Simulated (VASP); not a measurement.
Crystal: EuMo.

```
CELL_PARAMETERS angstrom
3.53145 0.00000 0.00000
0.00000 3.53145 0.00000
0.00000 0.00000 3.53145
ATOMIC_POSITIONS crystal
Eu 0.50000 0.50000 0.50000
Mo 0.00000 0.00000 0.00000
```

The cell was built by a generator and needn't be a form met in nature.

* Program: VASP 6.6.1
* Task: relaxation of cell and atoms
* Functional: LDA
* Potentials or basis: VASP PAW PBE potentials, release 64 (Eu, Mo_sv)
* Cutoff: 600 eV
* k mesh: 6 × 6 × 6
* Occupations: fermi-dirac, width 0.05 eV
* Spin: collinear spin, ferromagnetic start
* Starting moments: [7.0, 1.0] μB

At the start: pressure -8.9 GPa; volume 22.02 Å³/atom.

Q: Where does the relaxation end?

A: Over 3 steps the energy falls by 77.4 meV/atom and the volume is 19.54 Å³/atom (-11.3 %); space group Pm-3m (No. 221, to 0.05 Å); moment 6.14 μB per cell.

The path:
```csv
step,energy change (eV),largest force (eV/Å),pressure (GPa),volume (Å³)
1,0.0000,0.0000,-8.91,44.04
2,-0.1053,0.0000,7.03,36.69
3,-0.1548,0.0000,0.00,39.08
```

Final structure:
```
Eu Mo
1.0
     3.39352    0.00000    0.00000
     0.00000    3.39352    0.00000
     0.00000    0.00000    3.39352
Eu Mo
1 1
Cartesian
  1.6968 1.6968 1.6968
  0.0000 0.0000 0.0000
```

Caveat: the PAW data sets were made with another functional, which shifts forces and pressure a little; without U or exact exchange the f levels are misplaced, which can close gaps and shift moments and volumes.

Time and hardware: the LDA cell relaxation behind this (2 atoms in its input) took 3.6 min on one MPI rank of AMD EPYC 9R45 (Zen 5). Command: `mpirun -np 1 vasp_std > vasp.out`. The host was shared, so the time is rough.
